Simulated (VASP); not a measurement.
# CaO (I4/mmm) in VASP: further runs

Runs on CaO. Level: PBE. Tasks: single point.

All numbers are computed with VASP 6.6.1; they aren't measurements. Logs are shortened: lines on timing, memory, paths and dates and some standing lists are left out, and cuts for length are marked.

## (1) The cell of the first run

It takes space group I4/mmm (No. 139, tetragonal). Conventional cell: a = 3.369 Å, b = 3.369 Å, c = 4.871 Å, α = 90.00°, β = 90.00°, γ = 90.00°. Within 3.1 Å of O (site symmetry 4/mmm) lie 6 Ca at 2.38 to 2.44 Å. Ca (site symmetry 4/mmm) has 6 O at 2.38 to 2.44 Å within 3.1 Å.

## (2) Single point, PBE

Input file INCAR:

```
SYSTEM = CaO
ALGO = Normal
EDIFF = 1E-6
ENCUT = 520
GGA = PE
ISIF = 2
ISMEAR = 0
LASPH = .True.
LCHARG = .False.
LREAL = .False.
LWAVE = .False.
NBANDS = 24
NELM = 60
PREC = Accurate
SIGMA = 0.01
```

Input file KPOINTS:

```
k-points
0
Gamma
  8 8 6
  0 0 0
```

Input file POSCAR:

```
CaO
1.0
    3.3690000000      0.0000000000      0.0000000000
    0.0000000000      3.3690000000      0.0000000000
    0.0000000000      0.0000000000      4.8713707814
O Ca
2 2
Direct
    0.0000000000      0.0000000000      0.0000000000
    0.5000000000      0.5000000000      0.5000000000
    0.5000000000      0.5000000000      0.0000000000
    0.0000000000      0.0000000000      0.5000000000
```

Potentials or basis: VASP PAW PBE potentials, release 64 (O, Ca_sv).

Launch:

```bash
$ cat potpaw_PBE.64/O/POTCAR potpaw_PBE.64/Ca_sv/POTCAR > POTCAR
$ mpirun -np 1 vasp_std > vasp.out
```

OUTCAR:

```text
SYSTEM = CaO
   EDIFF = 1E-6
   ENCUT = 520
   GGA = PE
   ISIF = 2
   ISMEAR = 0
   LASPH = .True.
   LREAL = .False.
   NELM = 60
   PREC = Accurate

 ion  position               nearest neighbor table
   1  0.000  0.000  0.000-   3 2.38   3 2.38   3 2.38   3 2.38   4 2.44   4 2.44
   2  0.500  0.500  0.500-   4 2.38   4 2.38   4 2.38   4 2.38   3 2.44   3 2.44
   3  0.500  0.500  0.000-   1 2.38   1 2.38   1 2.38   1 2.38   2 2.44   2 2.44
   4  0.000  0.000  0.500-   2 2.38   2 2.38   2 2.38   2 2.38   1 2.44   1 2.44

  LATTYP: Found a simple tetragonal cell.
 ALAT       =     3.3690000000
 C/A-ratio  =     1.4459396798

  Lattice vectors:

 A1 = (   3.3690000000,   0.0000000000,   0.0000000000)
 A2 = (   0.0000000000,   3.3690000000,   0.0000000000)
 A3 = (   0.0000000000,   0.0000000000,   4.8713707814)

Analysis of symmetry for initial positions (statically):
=====================================================================
 Subroutine PRICEL returns following result:

  LATTYP: Found a body centered tetragonal cell.
 ALAT       =     3.3690000000
 C/A-ratio  =     1.4459396798

  Lattice vectors:

 A1 = (   1.6845000000,  -1.6845000000,  -2.4356853907)
 A2 = (  -1.6845000000,   1.6845000000,  -2.4356853907)
 A3 = (   1.6845000000,   1.6845000000,   2.4356853907)

   2 primitive cells build up your supercell.

 Routine SETGRP: Setting up the symmetry group for a
 simple tetragonal supercell.

 Subroutine GETGRP returns: Found 16 space group operations
 (whereof 16 operations were pure point group operations)
 out of a pool of 16 trial point group operations.

The static configuration has the point symmetry D_4h.

Analysis of symmetry for dynamics (positions and initial velocities):
=====================================================================
 Subroutine PRICEL returns following result:

  LATTYP: Found a body centered tetragonal cell.
 ALAT       =     3.3690000000
 C/A-ratio  =     1.4459396798

  Lattice vectors:

 A1 = (   1.6845000000,  -1.6845000000,  -2.4356853907)
 A2 = (  -1.6845000000,   1.6845000000,  -2.4356853907)
 A3 = (   1.6845000000,   1.6845000000,   2.4356853907)

   2 primitive cells build up your supercell.

 Routine SETGRP: Setting up the symmetry group for a
 simple tetragonal supercell.

 Subroutine GETGRP returns: Found 16 space group operations
 (whereof 16 operations were pure point group operations)
 out of a pool of 16 trial point group operations.

The dynamic configuration has the point symmetry D_4h.

 Subroutine INISYM returns: Found 16 space group operations
 (whereof 16 operations are pure point group operations),
 and found     2 'primitive' translations

----------------------------------------------------------------------------------------

                                     Primitive cell

  volume of cell :      27.6454

  direct lattice vectors                    reciprocal lattice vectors
     1.684500000 -1.684500000 -2.435685391     0.296823983  0.000000000 -0.205281028
    -1.684500000  1.684500000 -2.435685391     0.000000000  0.296823983 -0.205281028
     1.684500000  1.684500000  2.435685391     0.296823983  0.296823983  0.000000000

  length of vectors
     3.406999240  3.406999240  3.406999240     0.360894413  0.360894413  0.419772503

  position of ions in fractional coordinates (direct lattice)
     0.000000000  0.000000000  0.000000000
     0.500000000  0.500000000  0.000000000

  ion indices of the primitive-cell ions
   primitive index   ion index
                 1           1
                 2           4

----------------------------------------------------------------------------------------

 KPOINTS: k-points

Automatic generation of k-mesh.
 Grid dimensions read from file:
 generate k-points for:    8    8    6

 Generating k-lattice:

  Cartesian coordinates                     Fractional coordinates (reciprocal lattice)
     0.037102998  0.000000000  0.000000000     0.125000000  0.000000000  0.000000000
     0.000000000  0.037102998  0.000000000     0.000000000  0.125000000  0.000000000
     0.000000000  0.000000000  0.034213505     0.000000000  0.000000000  0.166666667

  Length of vectors
     0.037102998  0.037102998  0.034213505

  Shift w.r.t. Gamma in fractional coordinates (k-lattice)
     0.000000000  0.000000000  0.000000000

 Subroutine IBZKPT returns following result:
 ===========================================

 Found     60 irreducible k-points:

 Following reciprocal coordinates:
            Coordinates               Weight
  0.000000  0.000000  0.000000      1.000000
  0.125000  0.000000  0.000000      4.000000
  0.250000  0.000000  0.000000      4.000000
  0.375000  0.000000  0.000000      4.000000
  0.500000  0.000000  0.000000      2.000000
  0.125000  0.125000  0.000000      4.000000
[... 16 lines left out ...]
  0.375000  0.125000  0.166667     16.000000
  0.500000  0.125000  0.166667      8.000000
 [... further k-points ...]
   k-points           NKPTS =     60   k-points in BZ     NKDIM =     60   number of bands    NBANDS=     24
   number of dos      NEDOS =    301   number of ions     NIONS =      4
   total plane-waves  NPLWV =  28224
   dimension x,y,z NGX =    28 NGY =   28 NGZ =   36
   dimension x,y,z NGXF=    56 NGYF=   56 NGZF=   72
   ions per type =               2   2
   NGX,Y,Z   is equivalent  to a cutoff of  13.82, 13.82, 12.29 a.u.
   NGXF,Y,Z  is equivalent  to a cutoff of  27.63, 27.63, 24.57 a.u.
 SYSTEM =  CaO
   PREC   = accura    normal or accurate (medium, high low for compatibility)
   ISTART =      0    job   : 0-new  1-cont  2-samecut
   ICHARG =      2    charge: 1-file 2-atom 10-const
   ISPIN  =      1    spin polarized calculation?
   LNONCOLLINEAR =      F non collinear calculations
   LSORBIT =      F    spin-orbit coupling
   LASPH  =      T    aspherical Exc in radial PAW
   ENCUT  =  520.0 eV  38.22 Ry    6.18 a.u.   6.26  6.26  9.06*2*pi/ulx,y,z
   NELM   =     60;   NELMIN=  2; NELMDL= -5     # of ELM steps
   EDIFF  = 0.1E-05   stopping-criterion for ELM
   LREAL  =      F    real-space projection
   EDIFFG = 0.1E-04   stopping-criterion for IOM
   NSW    =      0    number of steps for IOM
   IBRION =     -1    ionic relax: 0-MD 1-quasi-New 2-CG
   NFREE  =      0    steps in history (QN), initial steepest desc. (CG)
   ISIF   =      2    stress and relaxation
   ISYM   =      2    0-nonsym 1-usesym 2-fastsym
   POTIM  = 0.5000    time-step for ionic-motion
   TEBEG  =    0.0;   TEEND  =   0.0 temperature during run
   PSTRESS=    0.0 pullay stress
   NELECT =      32.0000    total number of electrons
   NUPDOWN=      -1.0000    fix difference up-down
   EMIN   =  10.00;   EMAX   =-10.00  energy-range for DOS
   EFERMI =   0.00;   METHOD = LEGACY
   ISMEAR =     0;   SIGMA  =   0.01  broadening in eV -4-tet -1-fermi 0-gaus
   EFERMI_NEDOS =   21; number of points for ismear=-14 and -15
   IALGO  =     38    algorithm
   IMIX   =      4    mixing-type and parameters
     AMIX     =   0.40;   BMIX     =  1.00
     AMIX_MAG =   1.60;   BMIX_MAG =  1.00
  volume/ion in A,a.u.               =      13.82        93.28
  Fermi-wavevector in a.u.,A,eV,Ry     =   1.364291  2.578137 25.324396  1.861291
  Thomas-Fermi vector in A             =   2.490620
   LORBIT       =      0    0 simple, 1 ext, 2 COOP (PROOUT), +10 PAW based schemes
   GGA     = PE    functional components
   LHFCALC =     F    Hartree Fock is set to
   AEXX    =    0.0000 exact exchange contribution
   IVDW    =     0    specifies the selected vdW correction
   LEPSILON=     F    determine dielectric tensor
   LRPA    =     F    only Hartree local field effects (RPA)
 non-spin polarized calculation
 Gauss-broadening in eV      SIGMA  =   0.01
  energy-cutoff  :      520.00
  volume of cell :       55.29
 maximum number of plane-waves:      1508
 NGX is ok and might be reduce to    28
   NGX = 13   NGY = 13   NGZ = 19

 number of electron      31.9999994 magnetization

 Free energy of the ion-electron system (eV)
  ---------------------------------------------------
  ext. energy  EPLUGINS =         0.00000000
  ---------------------------------------------------
  free energy    TOTEN  =       -25.58940453 eV

  energy without entropy =      -25.58940453  energy(sigma->0) =      -25.58940453

 E-fermi :   2.4742     XC(G=0): -10.4946

 val. band max:        2.3907485623   @ k =   0.0000   0.0000   0.0000
 cond. band min:       5.9870915162   @ k =   0.5000   0.5000   0.0000
 fundamental gap:      3.5963429540
 Fermi energy:         2.4742032594

 k-point     1 :       0.0000    0.0000    0.0000
  band No.  band energies     occupation
      1     -35.2440      2.00000
      2     -35.1141      2.00000
      3     -16.6226      2.00000
      4     -16.2154      2.00000
      5     -16.2154      2.00000
      6     -16.0171      2.00000
[... 16 lines left out ...]
     23      10.2221      0.00000
     24      10.4343      0.00000

 k-point     2 :       0.1250    0.0000    0.0000
  band No.  band energies     occupation
      1     -35.2334      2.00000
      2     -35.1132      2.00000
      3     -16.5943      2.00000
      4     -16.3336      2.00000
      5     -16.1981      2.00000
      6     -16.1517      2.00000
[... 16 lines left out ...]
     23      10.5646      0.00000
     24      10.6222      0.00000

 k-point     3 :       0.2500    0.0000    0.0000
  band No.  band energies     occupation
      1     -35.2056      2.00000
      2     -35.1134      2.00000
      3     -16.5879      2.00000
      4     -16.5156      2.00000
      5     -16.4709      2.00000
      6     -16.1523      2.00000
[... 16 lines left out ...]
     23      10.8620      0.00000
     24      10.9262      0.00000

 k-point     4 :       0.3750    0.0000    0.0000
  band No.  band energies     occupation
      1     -35.1706      2.00000
      2     -35.1206      2.00000
      3     -16.8060      2.00000
      4     -16.7504      2.00000
      5     -16.4038      2.00000
      6     -16.1705      2.00000
[... 16 lines left out ...]
     23      10.9275      0.00000
     24      10.9322      0.00000

 k-point     5 :       0.5000    0.0000    0.0000
  band No.  band energies     occupation
      1     -35.1398      2.00000
      2     -35.1398      2.00000
      3     -16.8732      2.00000
      4     -16.8732      2.00000
      5     -16.2816      2.00000
      6     -16.2816      2.00000
[... 16 lines left out ...]
     23      10.7106      0.00000
     24      10.7106      0.00000

 k-point     6 :       0.1250    0.1250    0.0000
  band No.  band energies     occupation
      1     -35.2233      2.00000
      2     -35.1121      2.00000
      3     -16.5676      2.00000
      4     -16.3387      2.00000
      5     -16.2749      2.00000
      6     -16.2322      2.00000
[... 16 lines left out ...]
     23      10.6554      0.00000
     24      10.7192      0.00000
[... 379 lines left out ...]
 k-point    21 :       0.1250    0.1250    0.1667
  band No.  band energies     occupation
      1     -35.2157      2.00000
      2     -35.1194      2.00000
      3     -16.6329      2.00000
      4     -16.3447      2.00000
      5     -16.2653      2.00000
      6     -16.2590      2.00000
[... 16 lines left out ...]
     23      10.4910      0.00000
     24      10.9146      0.00000

 k-point    22 :       0.2500    0.1250    0.1667
  band No.  band energies     occupation
      1     -35.1909      2.00000
      2     -35.1170      2.00000
      3     -16.6993      2.00000
      4     -16.5725      2.00000
      5     -16.3518      2.00000
      6     -16.2097      2.00000
[... 16 lines left out ...]
     23      10.8323      0.00000
     24      10.9477      0.00000

 k-point    23 :       0.3750    0.1250    0.1667
  band No.  band energies     occupation
      1     -35.1602      2.00000
      2     -35.1201      2.00000
      3     -16.8453      2.00000
      4     -16.7991      2.00000
      5     -16.3092      2.00000
      6     -16.1455      2.00000
[... 16 lines left out ...]
     23      11.1023      0.00000
     24      11.2710      0.00000

 k-point    24 :       0.5000    0.1250    0.1667
  band No.  band energies     occupation
      1     -35.1345      2.00000
      2     -35.1345      2.00000
      3     -16.9011      2.00000
      4     -16.9011      2.00000
      5     -16.2187      2.00000
      6     -16.2187      2.00000
[... 16 lines left out ...]
     23      10.9726      0.00000
     24      10.9726      0.00000

 [... further k-points ...]

------------------------ aborting loop because EDIFF is reached ----------------------------------------

  FORCE on cell =-STRESS in cart. coord.  units (eV):
  Direction    XX          YY          ZZ          XY          YZ          ZX
  --------------------------------------------------------------------------------------
  -------------------------------------------------------------------------------------
  Total        1.3962611      1.3962611      0.1562099      0.0000000      0.0000000      0.0000000
  in kB       40.4598276     40.4598276      4.5265362      0.0000000      0.0000000      0.0000000
  external PRESSURE =      28.4820638 kB  Pullay stress =       0.0000000 kB

 VOLUME and BASIS-vectors are now :
 -----------------------------------------------------------------------------
  energy-cutoff  :      520.00
  volume of cell :       55.29
      direct lattice vectors                 reciprocal lattice vectors
     3.369000000  0.000000000  0.000000000     0.296823983  0.000000000  0.000000000
     0.000000000  3.369000000  0.000000000     0.000000000  0.296823983  0.000000000
     0.000000000  0.000000000  4.871370781     0.000000000  0.000000000  0.205281028

 POSITION                                       TOTAL-FORCE (eV/Angst)
 -----------------------------------------------------------------------------------
      0.00000      0.00000      0.00000         0.000000      0.000000     -0.000000
      1.68450      1.68450      2.43569         0.000000      0.000000      0.000000
      1.68450      1.68450      0.00000        -0.000000      0.000000     -0.000000
      0.00000      0.00000      2.43569         0.000000      0.000000     -0.000000
 -----------------------------------------------------------------------------------
    total drift:                                0.000000      0.000000      0.000000

  FREE ENERGIE OF THE ION-ELECTRON SYSTEM (eV)
  ---------------------------------------------------
  free  energy   TOTEN  =       -25.5894045334 eV

  energy  without entropy=      -25.5894045334  energy(sigma->0) =      -25.58940453
```

Wall time 70 s (1 thread of Intel Xeon 8259CL, shared host); peak memory 0.22 GiB.

What came out:

- Free energy: -25.5894 eV
- Pressure: 2.8 GPa
- Band gap on the k mesh: 3.60 eV

Stress tensor (GPa, compression positive):
```
4.05 0.00 0.00
0.00 4.05 0.00
0.00 0.00 0.45
```

Levels at points of the mesh, in eV from the valence-band top:
```csv
k point,band 14,band 15,band 16,band 17,band 18,band 19
"(0.00, 0.00, 0.00)",-0.05,0.00,0.00,3.66,4.71,6.12
"(0.50, 0.00, 0.00)",-1.15,-0.94,-0.94,6.52,6.52,7.25
"(0.50, 0.50, 0.00)",-0.43,-0.39,-0.39,3.60,3.60,8.05
"(0.00, 0.00, 0.50)",-0.27,-0.27,-0.27,4.68,4.68,6.74
"(0.50, 0.00, 0.50)",-1.23,-1.23,-1.23,7.05,7.05,8.35
"(0.50, 0.50, 0.50)",-1.03,-1.03,-1.03,6.21,6.21,6.21
```

A k mesh can miss the band edges.

## (3) Single point, PBE

Input file INCAR:

```
SYSTEM = CaO
ALGO     = Normal         ! electronic algorithm
EDIFF    = 1E-7           ! SCF threshold, eV
ENCUT    = 520            ! plane-wave cutoff, eV
GGA      = PE             ! functional
ISIF     = 2              ! what is computed and relaxed
ISMEAR   = 0              ! smearing method
LASPH    = .TRUE.         ! aspherical terms in the spheres
LCHARG   = .TRUE.         ! write CHGCAR
LELF     = .TRUE.         ! ELF
LREAL    = .FALSE.        ! projectors in reciprocal space
LVHAR    = .TRUE.       
LWAVE    = .FALSE.        ! write WAVECAR
NBANDS   = 24             ! bands
NELM     = 60             ! most SCF steps
PREC     = Accurate       ! precision mode
SIGMA    = 0.01           ! smearing width, eV
```

Input file KPOINTS:

```
k-points
0
G
  8 8 6
  0 0 0
```

POSCAR, as its differences from that of step 2:

```diff
@@ -4,3 +4,3 @@
     0.0000000000      3.3690000000      0.0000000000
-    0.0000000000      0.0000000000      4.8713707814
+    0.0000000000      0.0000000000      4.8758601559
 O Ca
```

Potentials or basis: VASP PAW PBE potentials, release 64 (O, Ca_sv).

Launch:

```bash
$ cat potpaw_PBE.64/O/POTCAR potpaw_PBE.64/Ca_sv/POTCAR > POTCAR
$ mpirun -np 1 vasp_std > vasp.out
```

It took 63 s on 1 thread of Intel Xeon 8259CL, shared host; peak memory 0.22 GiB.

The run converged. Its results:

```yaml
Free_energy: -25.5896 eV
Pressure: 2.8 GPa
Band_gap_on_the_k_mesh: 3.60 eV
```

Stress tensor (GPa, compression positive):
```
3.99 0.00 0.00
0.00 3.99 0.00
0.00 0.00 0.27
```

Levels at points of the mesh, in eV from the valence-band top:
| k point | band 14 | band 15 | band 16 | band 17 | band 18 | band 19 |
| --- | --- | --- | --- | --- | --- | --- |
| (0.00, 0.00, 0.00) | -0.06 | 0.00 | 0.00 | 3.67 | 4.70 | 6.11 |
| (0.50, 0.00, 0.00) | -1.15 | -0.94 | -0.94 | 6.51 | 6.51 | 7.25 |
| (0.50, 0.50, 0.00) | -0.43 | -0.39 | -0.39 | 3.60 | 3.60 | 8.04 |
| (0.00, 0.00, 0.50) | -0.27 | -0.27 | -0.27 | 4.68 | 4.68 | 6.74 |
| (0.50, 0.00, 0.50) | -1.23 | -1.23 | -1.23 | 7.05 | 7.05 | 8.35 |
| (0.50, 0.50, 0.50) | -1.03 | -1.03 | -1.03 | 6.20 | 6.20 | 6.20 |
